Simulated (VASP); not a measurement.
# NaCuCl2 (CuAu-ordered zincblende type (invented)) in VASP: further runs

NaCuCl2 (CuAu-ordered zincblende type (invented)) is run at these levels: PBEsol, LDA; tasks: single point, relaxation of cell and atoms.

Everything below comes from runs of VASP 6.6.1. Logs are shortened: lines on timing, memory, paths and dates and some standing lists are left out, and cuts for length are marked.

**1. The cell of the first run**

Symmetry: Pmm2, No. 25, orthorhombic system. Conventional cell: a = 3.994 Å, b = 4.014 Å, c = 5.788 Å, α = 90.00°, β = 90.00°, γ = 90.00°. Within 3.5 Å of Na (site symmetry mm2) lie 4 Cl at 2.64 Å. Within 3.1 Å of Cu (site symmetry mm2) lie 4 Cl at 2.32 Å. Within 3.1 Å of Cl (site symmetry mm2) lie 2 Cu at 2.32 Å and 2 Na at 2.64 Å. Within 3.1 Å of Cl (site symmetry mm2) lie 2 Cu at 2.32 Å and 2 Na at 2.64 Å.

**2. Single point, PBEsol (strain xx of +0.005, then relaxed in part)**

Input file INCAR:

```
PREC = Accurate
ENCUT = 520
EDIFF = 1E-7
ISMEAR = 0
SIGMA = 0.01
LREAL = F
LASPH = T
NELM = 60
ALGO = Normal
ISIF = 2
LWAVE = F
LCHARG = F
GGA = PS
NBANDS = 24
```

Input file KPOINTS:

```
Automatic mesh
0
Gamma
  6 6 4
```

Input file POSCAR:

```
NaCuCl2
1.0
    4.0143720026      0.0000000000      0.0000000000
    0.0000000000      3.9944000026      0.0000000000
    0.0000000000      0.0000000000      5.7884502501
Na Cu Cl
1 1 2
Direct
    0.0000000000      0.0000000000     -0.0004288240
    0.5000000000      0.5000000000      0.4993032951
    0.0000000000      0.5000000000      0.2987827547
    0.5000000000      0.0000000000      0.7023427742
```

Potentials or basis: VASP PAW PBE potentials, release 64 (Na_pv, Cu, Cl).

Started as:

```bash
> cat potpaw_PBE.64/Na_pv/POTCAR potpaw_PBE.64/Cu/POTCAR potpaw_PBE.64/Cl/POTCAR > POTCAR
> mpirun -np 1 vasp_std > vasp.out
```

OUTCAR:

```text
PREC = Accurate
   ENCUT = 520
   EDIFF = 1E-7
   ISMEAR = 0
   LREAL = F
   LASPH = T
   NELM = 60
   ISIF = 2
   GGA = PS

 ion  position               nearest neighbor table
   1  0.000  0.000  1.000-   3 2.64   3 2.64   4 2.64   4 2.64
   2  0.500  0.500  0.499-   4 2.32   4 2.32   3 2.32   3 2.32
   3  0.000  0.500  0.299-   2 2.32   2 2.32   1 2.64   1 2.64
   4  0.500  0.000  0.702-   2 2.32   2 2.32   1 2.64   1 2.64

  LATTYP: Found a simple orthorhombic cell.
 ALAT       =     3.9944000026
 B/A-ratio  =     1.0050000000
 C/A-ratio  =     1.4491413595

  Lattice vectors:

 A1 = (   0.0000000000,  -3.9944000026,   0.0000000000)
 A2 = (   4.0143720026,   0.0000000000,   0.0000000000)
 A3 = (   0.0000000000,   0.0000000000,   5.7884502501)

Analysis of symmetry for initial positions (statically):
=====================================================================
 Subroutine PRICEL returns:
 Original cell was already a primitive cell.

 Routine SETGRP: Setting up the symmetry group for a
 simple orthorhombic supercell.

 Subroutine GETGRP returns: Found  4 space group operations
 (whereof  4 operations were pure point group operations)
 out of a pool of  8 trial point group operations.

The static configuration has the point symmetry C_2v.

Analysis of symmetry for dynamics (positions and initial velocities):
=====================================================================
 Subroutine PRICEL returns:
 Original cell was already a primitive cell.

 Routine SETGRP: Setting up the symmetry group for a
 simple orthorhombic supercell.

 Subroutine GETGRP returns: Found  4 space group operations
 (whereof  4 operations were pure point group operations)
 out of a pool of  8 trial point group operations.

The dynamic configuration has the point symmetry C_2v.

 Subroutine INISYM returns: Found  4 space group operations
 (whereof  4 operations are pure point group operations),
 and found     1 'primitive' translations

----------------------------------------------------------------------------------------

                                     Primitive cell

  volume of cell :      92.8178

  direct lattice vectors                    reciprocal lattice vectors
     4.014372003  0.000000000  0.000000000     0.249104966  0.000000000  0.000000000
     0.000000000  3.994400003  0.000000000     0.000000000  0.250350491  0.000000000
     0.000000000  0.000000000  5.788450250     0.000000000  0.000000000  0.172757812

  length of vectors
     4.014372003  3.994400003  5.788450250     0.249104966  0.250350491  0.172757812

  position of ions in fractional coordinates (direct lattice)
     0.000000000  0.000000000  0.999571176
     0.500000000  0.500000000  0.499303295
     0.000000000  0.500000000  0.298782755
     0.500000000  0.000000000  0.702342774

  ion indices of the primitive-cell ions
   primitive index   ion index
                 1           1
                 2           2
                 3           3
                 4           4

----------------------------------------------------------------------------------------

 KPOINTS: Automatic mesh

Automatic generation of k-mesh.
 Grid dimensions read from file:
 generate k-points for:    6    6    4

 Generating k-lattice:

  Cartesian coordinates                     Fractional coordinates (reciprocal lattice)
     0.041517494  0.000000000  0.000000000     0.166666667  0.000000000  0.000000000
     0.000000000  0.041725082  0.000000000     0.000000000  0.166666667  0.000000000
     0.000000000  0.000000000  0.043189453     0.000000000  0.000000000  0.250000000

  Length of vectors
     0.041517494  0.041725082  0.043189453

  Shift w.r.t. Gamma in fractional coordinates (k-lattice)
     0.000000000  0.000000000  0.000000000

 Subroutine IBZKPT returns following result:
 ===========================================

 Found     48 irreducible k-points:

 Following reciprocal coordinates:
            Coordinates               Weight
  0.000000  0.000000  0.000000      1.000000
  0.166667  0.000000  0.000000      2.000000
  0.333333  0.000000  0.000000      2.000000
  0.500000  0.000000  0.000000      1.000000
  0.000000  0.166667  0.000000      2.000000
  0.166667  0.166667  0.000000      4.000000
[... 16 lines left out ...]
  0.333333  0.166667  0.250000      8.000000
  0.500000  0.166667  0.250000      4.000000
 [... further k-points ...]
   k-points           NKPTS =     48   k-points in BZ     NKDIM =     48   number of bands    NBANDS=     24
   number of dos      NEDOS =    301   number of ions     NIONS =      4
   total plane-waves  NPLWV =  43200
   dimension x,y,z NGX =    30 NGY =   30 NGZ =   48
   dimension x,y,z NGXF=    60 NGYF=   60 NGZF=   96
   ions per type =               1   1   2
   NGX,Y,Z   is equivalent  to a cutoff of  12.42, 12.49, 13.79 a.u.
   NGXF,Y,Z  is equivalent  to a cutoff of  24.85, 24.97, 27.57 a.u.
 SYSTEM =  unknown system
[... 38 lines left out ...]
   LEPSILON=     F    determine dielectric tensor
   LRPA    =     F    only Hartree local field effects (RPA)
 non-spin polarized calculation
 Gauss-broadening in eV      SIGMA  =   0.01
  energy-cutoff  :      520.00
  volume of cell :       92.82
 maximum number of plane-waves:      2526
 NGX is ok and might be reduce to    30
   NGX = 15   NGY = 15   NGZ = 21

 number of electron      32.0000000 magnetization

 Free energy of the ion-electron system (eV)
  ---------------------------------------------------
  ext. energy  EPLUGINS =         0.00000000
  ---------------------------------------------------
  free energy    TOTEN  =       -13.80409760 eV

  energy without entropy =      -13.80409760  energy(sigma->0) =      -13.80409760

 E-fermi :   2.1080     XC(G=0):  -8.3606

 val. band max:        2.0176254086   @ k =   0.0000   0.0000   0.0000
 cond. band min:       3.4110783068   @ k =   0.0000   0.0000   0.0000
 fundamental gap:      1.3934528982
 Fermi energy:         2.1079531457

 k-point     1 :       0.0000    0.0000    0.0000
  band No.  band energies     occupation
      1     -21.4771      2.00000
      2     -21.4767      2.00000
      3     -21.4579      2.00000
      4     -13.9018      2.00000
      5     -13.3817      2.00000
      6      -3.0816      2.00000
[... 16 lines left out ...]
     23      10.0381      0.00000
     24      13.1847      0.00000

 k-point     2 :       0.1667    0.0000    0.0000
  band No.  band energies     occupation
      1     -21.4808      2.00000
      2     -21.4769      2.00000
      3     -21.4567      2.00000
      4     -13.8433      2.00000
      5     -13.3893      2.00000
      6      -3.0664      2.00000
[... 16 lines left out ...]
     23      10.1968      0.00000
     24      12.1178      0.00000

 k-point     3 :       0.3333    0.0000    0.0000
  band No.  band energies     occupation
      1     -21.4886      2.00000
      2     -21.4765      2.00000
      3     -21.4547      2.00000
      4     -13.6989      2.00000
      5     -13.4302      2.00000
      6      -3.3514      2.00000
[... 16 lines left out ...]
     23      10.3524      0.00000
     24      11.5471      0.00000

 k-point     4 :       0.5000    0.0000    0.0000
  band No.  band energies     occupation
      1     -21.4925      2.00000
      2     -21.4763      2.00000
      3     -21.4538      2.00000
      4     -13.5624      2.00000
      5     -13.5140      2.00000
      6      -3.5417      2.00000
[... 16 lines left out ...]
     23      10.1922      0.00000
     24      11.2225      0.00000

 k-point     5 :       0.0000    0.1667    0.0000
  band No.  band energies     occupation
      1     -21.4814      2.00000
      2     -21.4764      2.00000
      3     -21.4567      2.00000
      4     -13.8425      2.00000
      5     -13.3885      2.00000
      6      -3.0584      2.00000
[... 451 lines left out ...]
 k-point    22 :       0.1667    0.1667    0.2500
  band No.  band energies     occupation
      1     -21.4812      2.00000
      2     -21.4805      2.00000
      3     -21.4557      2.00000
      4     -13.7591      2.00000
      5     -13.4211      2.00000
      6      -3.1082      2.00000
[... 16 lines left out ...]
     23      10.3133      0.00000
     24      10.9494      0.00000

 k-point    23 :       0.3333    0.1667    0.2500
  band No.  band energies     occupation
      1     -21.4883      2.00000
      2     -21.4807      2.00000
      3     -21.4536      2.00000
      4     -13.6369      2.00000
      5     -13.4366      2.00000
      6      -3.4470      2.00000
[... 16 lines left out ...]
     23      10.2718      0.00000
     24      11.0439      0.00000

 k-point    24 :       0.5000    0.1667    0.2500
  band No.  band energies     occupation
      1     -21.4921      2.00000
      2     -21.4804      2.00000
      3     -21.4527      2.00000
      4     -13.5287      2.00000
      5     -13.4905      2.00000
      6      -3.6342      2.00000
[... 16 lines left out ...]
     23      10.1518      0.00000
     24      11.0753      0.00000

 [... further k-points ...]
[... 5 lines left out ...]
  --------------------------------------------------------------------------------------
  -------------------------------------------------------------------------------------
  Total       -0.0837572      0.0048642     -0.0425607      0.0000000      0.0000000      0.0000000
  in kB       -1.4457769      0.0839637     -0.7346627      0.0000000      0.0000000      0.0000000
  external PRESSURE =      -0.6988253 kB  Pullay stress =       0.0000000 kB

 VOLUME and BASIS-vectors are now :
 -----------------------------------------------------------------------------
  energy-cutoff  :      520.00
  volume of cell :       92.82
      direct lattice vectors                 reciprocal lattice vectors
     4.014372003  0.000000000  0.000000000     0.249104966  0.000000000  0.000000000
     0.000000000  3.994400003  0.000000000     0.000000000  0.250350491  0.000000000
     0.000000000  0.000000000  5.788450250     0.000000000  0.000000000  0.172757812

 POSITION                                       TOTAL-FORCE (eV/Angst)
 -----------------------------------------------------------------------------------
      0.00000      0.00000      5.78597         0.000000      0.000000     -0.000179
      2.00719      1.99720      2.89019         0.000000      0.000000     -0.000214
      0.00000      1.99720      1.72949         0.000000      0.000000     -0.009387
      2.00719      0.00000      4.06548         0.000000      0.000000      0.009779
 -----------------------------------------------------------------------------------
    total drift:                                0.000000      0.000000      0.000209

  FREE ENERGIE OF THE ION-ELECTRON SYSTEM (eV)
  ---------------------------------------------------
  free  energy   TOTEN  =       -13.8040975986 eV

  energy  without entropy=      -13.8040975986  energy(sigma->0) =      -13.80409760
```

It took 47 s on 1 thread of Intel Xeon 6975P-C (Granite Rapids), shared host; peak memory 0.26 GiB.

Results:

```
Free energy            : -13.8041 eV
Pressure               : -0.1 GPa
Largest force          : 0.010 eV/Å
Band gap on the k mesh : 1.39 eV, direct
```

Forces on the atoms (eV/Å):
```
Na   0.000  0.000  0.000
Cu   0.000  0.000  0.000
Cl   0.000  0.000 -0.009
Cl   0.000  0.000  0.010
```

Levels at points of the mesh, in eV from the valence-band top:
```
           k point  band 13  band 14  band 15  band 16  band 17  band 18  band 19  band 20
(0.00, 0.00, 0.00)    -0.90    -0.02    -0.01     0.00     1.39     3.59     5.34     7.56
(0.50, 0.00, 0.00)    -0.80    -0.71    -0.27    -0.26     4.03     5.05     5.15     6.44
(0.00, 0.50, 0.00)    -0.79    -0.71    -0.27    -0.26     4.00     5.06     5.14     6.44
(0.50, 0.50, 0.00)    -1.09    -1.08    -0.60    -0.59     4.03     4.03     4.99     6.76
(0.00, 0.00, 0.50)    -0.93    -0.16    -0.04    -0.03     3.09     3.32     5.84     6.15
(0.50, 0.00, 0.50)    -0.79    -0.71    -0.23    -0.10     3.19     4.88     6.14     6.85
(0.00, 0.50, 0.50)    -0.78    -0.72    -0.24    -0.10     3.16     4.88     6.16     6.86
(0.50, 0.50, 0.50)    -1.09    -1.06    -0.70    -0.53     5.11     5.11     6.18     6.49
```

Caveat: the cell differs from its parent crystal (strain xx of +0.005, then relaxed in part); the PAW data sets were made with another functional, which shifts forces and pressure a little.

**3. Single point, LDA**

This run uses another cell than the first one, of 23.09 Å³/atom, 0.995 times its volume.

Input file INCAR:

```
SYSTEM = NaCuCl2
  ALGO = Normal
  EDIFF = 1E-6
  ENCUT = 520
  GGA = CA
  ISIF = 2
  ISMEAR = 0
  LASPH = .TRUE.
  LCHARG = .FALSE.
  LREAL = .FALSE.
  LWAVE = .FALSE.
  NBANDS = 24
  NELM = 80
  PREC = Accurate
  SIGMA = 0.01
```

Input file KPOINTS:

```
k-points
0
G
  8 8 6
  0 0 0
```

Input file POSCAR:

```
NaCuCl2
1.0
    3.9944000026      0.0000000000      0.0000000000
    0.0000000000      3.9944000026      0.0000000000
    0.0000000000      0.0000000000      5.7884502501
Na Cu Cl
1 1 2
Direct
    0.0000000000      0.0000000000      0.0000000000
    0.5000000000      0.5000000000      0.5000000000
    0.0000000000      0.5000000000      0.2978366040
    0.5000000000      0.0000000000      0.7021633960
```

Potentials or basis: VASP PAW LDA potentials, release 64 (Na_pv, Cu, Cl).

Started as:

```bash
> cat potpaw_LDA.64/Na_pv/POTCAR potpaw_LDA.64/Cu/POTCAR potpaw_LDA.64/Cl/POTCAR > POTCAR
> mpirun -np 1 vasp_std > vasp.out
```

Run time: 54 s. Hardware: 1 thread of Intel Xeon 6975P-C (Granite Rapids), shared host; peak memory 0.25 GiB.

The run converged. Its results:

```yaml
Free_energy: -14.8427 eV
Pressure: -2.1 GPa
Largest_force: 0.069 eV/Å
Band_gap_on_the_k_mesh: 1.34 eV, direct
```

Forces on the atoms (eV/Å):
```
Na   0.000  0.000  0.000
Cu   0.000  0.000  0.000
Cl   0.000  0.000  0.069
Cl   0.000  0.000 -0.069
```

Stress tensor (GPa, compression positive):
```
-2.14  0.00  0.00
 0.00 -2.14  0.00
 0.00  0.00 -1.97
```

Levels at points of the mesh, in eV from the valence-band top:
```
           k point  band 13  band 14  band 15  band 16  band 17  band 18  band 19  band 20
(0.00, 0.00, 0.00)    -0.93    -0.01    -0.01     0.00     1.34     3.57     5.31     7.50
(0.50, 0.00, 0.00)    -0.81    -0.73    -0.28    -0.27     4.04     4.97     5.09     6.37
(0.50, 0.50, 0.00)    -1.13    -1.11    -0.63    -0.61     3.97     3.97     4.95     6.66
(0.00, 0.00, 0.50)    -0.95    -0.19    -0.03    -0.03     3.11     3.28     5.78     6.11
(0.50, 0.00, 0.50)    -0.80    -0.73    -0.24    -0.11     3.16     4.76     6.11     6.80
(0.50, 0.50, 0.50)    -1.12    -1.09    -0.73    -0.55     5.06     5.06     6.23     6.42
```

A k mesh can miss the band edges.

**4. Relaxation of cell and atoms, PBEsol**

This run uses another cell than the first one, of 25.31 Å³/atom, 1.091 times its volume.

Input file INCAR:

```
SYSTEM = NaCuCl2
PREC = Accurate
ENCUT = 600
EDIFF = 1E-6
ISMEAR = 0
SIGMA = 0.1
LREAL = .FALSE.
LASPH = .TRUE.
NELM = 60
ALGO = Normal
ISIF = 3
LWAVE = .FALSE.
LCHARG = .FALSE.
GGA = PS
IBRION = 2
NSW = 100
EDIFFG = -0.05
```

Input file KPOINTS:

```
regular mesh
0
G
  6 6 4
  0 0 0
```

Input file POSCAR:

```
NaCuCl2
1.0
    4.1522100000      0.0000000000      0.0000000000
    0.0000000000      4.1522100000      0.0000000000
    0.0000000000      0.0000000000      5.8721100000
Na Cu Cl
1 1 2
Direct
    0.0000000000      0.0000000000      0.0000000000
    0.5000000000      0.5000000000      0.5000000000
    0.0000000000      0.5000000000      0.2500000000
    0.5000000000      0.0000000000      0.7500000000
```

Potentials or basis: VASP PAW PBE potentials, release 64 (Na_pv, Cu, Cl).

Started as:

```bash
> cat potpaw_PBE.64/Na_pv/POTCAR potpaw_PBE.64/Cu/POTCAR potpaw_PBE.64/Cl/POTCAR > POTCAR
> mpirun -np 1 vasp_std > vasp.out
```

Run time: 3 min. Hardware: 1 thread of Intel Xeon 6975P-C (Granite Rapids), shared host; peak memory 0.29 GiB.

It converged, with:

| Quantity | Value |
| --- | --- |
| Free energy | -13.8051 eV |
| Relaxed volume | 23.20 Å³/atom |
| Relaxed cell | a = 4.035 Å, b = 4.035 Å, c = 5.699 Å, α = 90.00°, β = 90.00°, γ = 90.00° |
| Space group after relaxing (to 0.05 Å) | P-4m2 (No. 115) |
| Energy gained by relaxing | 124.8 meV/atom |
| Ionic steps | 8 |
| Pressure after relaxing | 0.0 GPa |
| Largest force after relaxing | 0.009 eV/Å |
| Band gap on the k mesh | 1.40 eV, direct |

Forces in eV/Å, atoms in the order of the input:
```
Na   0.000  0.000  0.000
Cu   0.000  0.000  0.000
Cl   0.000  0.000  0.009
Cl   0.000  0.000 -0.009
```

Stress tensor (GPa, compression positive):
```
-0.12  0.00  0.00
 0.00 -0.12  0.00
 0.00  0.00  0.10
```

The path:
```
step  energy change (eV)  largest force (eV/Å)  pressure (GPa)  volume (Å³)
   1              0.0000                1.3094           -2.45       101.24
   2             -0.2224                1.1369           -1.37        95.67
   3             -0.3888                0.3644            3.55        84.40
   4             -0.4003                0.6190            1.89        87.00
   5             -0.4012                0.5590            2.29        86.34
   6             -0.4810                0.1739            1.12        89.38
   7             -0.4969                0.0721            0.46        91.65
   8             -0.4990                0.0090           -0.05        92.79
```

Final structure:
```
Na Cu Cl
1.0
     4.03512    0.00000    0.00000
     0.00000    4.03512    0.00000
     0.00000    0.00000    5.69905
Na Cu Cl
1 1 2
Direct
  0.00000 0.00000 0.00000
  0.50000 0.50000 0.50000
  0.00000 0.50000 0.29847
  0.50000 0.00000 0.70153
```

Levels at points of the mesh, in eV from the valence-band top:
```tsv
k point	band 14	band 15	band 16	band 17	band 18	band 19
(0.00, 0.00, 0.00)	-0.04	-0.04	0.00	1.40	3.58	5.26
(0.50, 0.00, 0.00)	-0.71	-0.29	-0.25	3.97	5.06	5.15
(0.50, 0.50, 0.00)	-1.10	-0.60	-0.57	4.04	4.04	5.08
(0.00, 0.00, 0.50)	-0.16	-0.06	-0.06	3.10	3.37	5.79
(0.50, 0.00, 0.50)	-0.72	-0.26	-0.08	3.14	4.92	6.18
(0.50, 0.50, 0.50)	-1.07	-0.69	-0.53	5.16	5.16	6.21
```

Caveat: the PAW data sets were made with another functional, which shifts forces and pressure a little; the relaxation stopped at a loose force limit of 0.05 eV/Å, so its end isn't a converged minimum.

**5. Overview**

| task | level | potentials or basis | cell | k mesh | cutoff (eV) | smearing | gap on the mesh (eV) | pressure (GPa) | largest force (eV/Å) |
| --- | --- | --- | --- | --- | --- | --- | --- | --- | --- |
| single point | PBEsol | VASP PAW PBE potentials, release 64 (Na_pv, Cu, Cl) | a = 4.014, b = 3.994, c = 5.788 Å, 4 atoms | 6 × 6 × 4 | 520 | gaussian 0.01 eV | 1.39 | -0.1 | 0.01 |
| single point | LDA | VASP PAW LDA potentials, release 64 (Na_pv, Cu, Cl) | a = 3.994, b = 3.994, c = 5.788 Å, 4 atoms | 8 × 8 × 6 | 520 | gaussian 0.01 eV | 1.34 | -2.1 | 0.07 |
| relaxation of cell and atoms | PBEsol | VASP PAW PBE potentials, release 64 (Na_pv, Cu, Cl) | relaxed from a = 4.152, b = 4.152, c = 5.872 Å, 4 atoms | 6 × 6 × 4 | 600 | gaussian 0.1 eV | 1.40 | 0.0 | 0.01 |

Alike in all rows: no spin polarisation.

Caveats: the PAW data sets were made with another functional, which shifts forces and pressure a little (some runs); the relaxation stopped at a loose force limit of 0.05 eV/Å, so its end isn't a converged minimum (some runs).

Total energies depend on the potentials used, so only differences within one code and one set of settings carry meaning.
